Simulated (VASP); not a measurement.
All values below come from PBE GGA, VASP's PBE PAW potentials (set 64) (plane waves; VASP 6.6.1).

VASP input:

### POSCAR
```
Au(110) slab
1
    2.9382408867     0.0000000000     0.0000000000
    0.0000000000     4.1552996322     0.0000000000
    0.0000000000     0.0000000000    27.0297994114
Au
8
Direct
  0.0000000000   0.0000000000   0.3130873642
  0.5000000000   0.5000000000   0.3601684986
  0.0000000000   0.0000000000   0.4193353805
  0.5000000000   0.5000000000   0.4718491055
  0.0000000000   0.0000000000   0.5281508945
  0.5000000000   0.5000000000   0.5806646195
  0.0000000000   0.0000000000   0.6398315014
  0.5000000000   0.5000000000   0.6869126358
```

KPOINTS:
```
Automatic
0
gamma
  9 7 1
0 0 0
```

INCAR:
```
SYSTEM = Au(110) slab
PREC = Normal
ENCUT = 400
EDIFF = 1E-6
NELM = 100
ALGO = Normal
LREAL = .FALSE.
LASPH = .TRUE.
ISMEAR = 1
SIGMA = 0.1
GGA = PE
LMAXMIX = 6
LWAVE = .FALSE.
LCHARG = .FALSE.
NELMIN = 4
LDIPOL = .TRUE.
IDIPOL = 3
DIPOL = 0.5 0.5 0.5
LVHAR = .TRUE.
LORBIT = 11
```

POTCAR, in this order: Au (PBE.64 set). Program: vasp_std. Read from the step before: WAVECAR.

Output of the run:

File OSZICAR:
```
       N       E                     dE             d eps       ncg     rms          rms(c)
DAV:   1    -0.244407246575E+02   -0.24441E+02   -0.19271E-04  2256   0.107E-01    0.252E-02
DAV:   2    -0.244407062101E+02    0.18447E-04   -0.24851E-04  2276   0.152E-01    0.189E-02
DAV:   3    -0.244406998227E+02    0.63874E-05   -0.28784E-05  2248   0.528E-02    0.384E-03
DAV:   4    -0.244406996957E+02    0.12705E-06   -0.55039E-06  2232   0.133E-02
   1 F= -.24440700E+02 E0= -.24440317E+02  d E =-.114865E-02
```

File OUTCAR:
```
------------------------ aborting loop because EDIFF is reached ----------------------------------------
  FORCE on cell =-STRESS in cart. coord.  units (eV):
  Direction    XX          YY          ZZ          XY          YZ          ZX
  --------------------------------------------------------------------------------------
  Total       -2.7225215     -1.8760905     -0.3304047      0.0000000      0.0000000      0.0000000
  in kB      -13.2175005     -9.1081842     -1.6040732      0.0000000      0.0000000      0.0000000
  external PRESSURE =      -7.9765860 kB  Pullay stress =       0.0000000 kB
  volume of cell :      330.01
      direct lattice vectors                 reciprocal lattice vectors
     2.938240887  0.000000000  0.000000000     0.340339693  0.000000000  0.000000000
     0.000000000  4.155299632  0.000000000     0.000000000  0.240656532  0.000000000
     0.000000000  0.000000000 27.029799411     0.000000000  0.000000000  0.036996205
 POSITION                                       TOTAL-FORCE (eV/Angst)
 -----------------------------------------------------------------------------------
      0.00000      0.00000      8.46269         0.000000      0.000000      0.022936
      1.46912      2.07765      9.73528         0.000000      0.000000      0.007634
      0.00000      0.00000     11.33455         0.000000      0.000000     -0.011064
      1.46912      2.07765     12.75399         0.000000      0.000000      0.001278
      0.00000      0.00000     14.27581         0.000000      0.000000     -0.001278
      1.46912      2.07765     15.69525         0.000000      0.000000      0.011064
      0.00000      0.00000     17.29452         0.000000      0.000000     -0.007634
      1.46912      2.07765     18.56711         0.000000      0.000000     -0.022936
 -----------------------------------------------------------------------------------
    total drift:                                0.000000     -0.000000      0.000000
  FREE ENERGIE OF THE ION-ELECTRON SYSTEM (eV)
  ---------------------------------------------------
  free  energy   TOTEN  =       -24.4406996957 eV

  energy  without entropy=      -24.4395510450  energy(sigma->0) =      -24.44031681

 total charge

# of ion       s       p       d       tot
------------------------------------------
    1        0.556   0.211   8.806   9.573
    2        0.531   0.294   8.758   9.584
    3        0.520   0.305   8.767   9.592
    4        0.518   0.311   8.761   9.590
    5        0.518   0.311   8.761   9.590
    6        0.520   0.305   8.767   9.592
    7        0.531   0.294   8.758   9.584
    8        0.556   0.211   8.806   9.573
--------------------------------------------------
tot          4.251   2.243  70.185  76.679
```
(Selected blocks of OUTCAR.)

**OUTCAR**
```
 val. band max:        0.8173082183   @ k =   0.1111   0.1429   0.0000

 cond. band min:       0.8817107230   @ k =   0.1111   0.4286   0.0000


 Fermi energy:         0.8345925185

 k-point     1 :       0.0000    0.0000    0.0000
  band No.  band energies     occupation
      1      -8.0295      2.00000
      2      -7.1951      2.00000
      3      -6.1410      2.00000
      4      -5.4488      2.00000
      5      -5.1559      2.00000
      6      -5.0926      2.00000
      7      -5.0342      2.00000
      8      -4.7290      2.00000
      9      -4.6028      2.00000
     10      -4.3130      2.00000
     11      -3.9020      2.00000
     12      -3.8719      2.00000
     13      -3.6617      2.00000
     14      -3.6215      2.00000
     15      -3.4305      2.00000
     16      -3.4146      2.00000
     17      -3.3626      2.00000
     18      -3.3114      2.00000
     19      -3.3016      2.00000
     20      -3.1272      2.00000
     21      -3.0862      2.00000
     22      -2.7833      2.00000
     23      -2.7766      2.00000
     24      -2.7589      2.00000
     25      -2.6617      2.00000
     26      -2.5491      2.00000
     27      -2.5090      2.00000
     28      -2.3739      2.00000
     29      -2.2670      2.00000
     30      -2.1531      2.00000
     31      -2.0366      2.00000
     32      -1.9612      2.00000
     33      -1.8736      2.00000
     34      -1.8495      2.00000
     35      -1.7039      2.00000
     36      -1.5787      2.00000
     37      -1.4533      2.00000
     38      -1.2912      2.00000
     39      -1.0846      2.00000
     40      -1.0591      2.00000
     41      -1.0506      2.00000
     42      -0.6708      2.00000
     43      -0.6185      2.00000
     44      -0.5790      2.00000
     45       0.4449      2.00000
     46       2.1525     -0.00000
     47       2.8532      0.00000
     48       4.0826      0.00000
     49       4.4569      0.00000
     50       5.3434      0.00000
     51       5.7165      0.00000
...
```

Unless said otherwise, spin-orbit coupling is left out, though it shifts the bands of the heavy elements here.

The cell is a thin slab with vacuum, built from Au (fcc): (110) face.
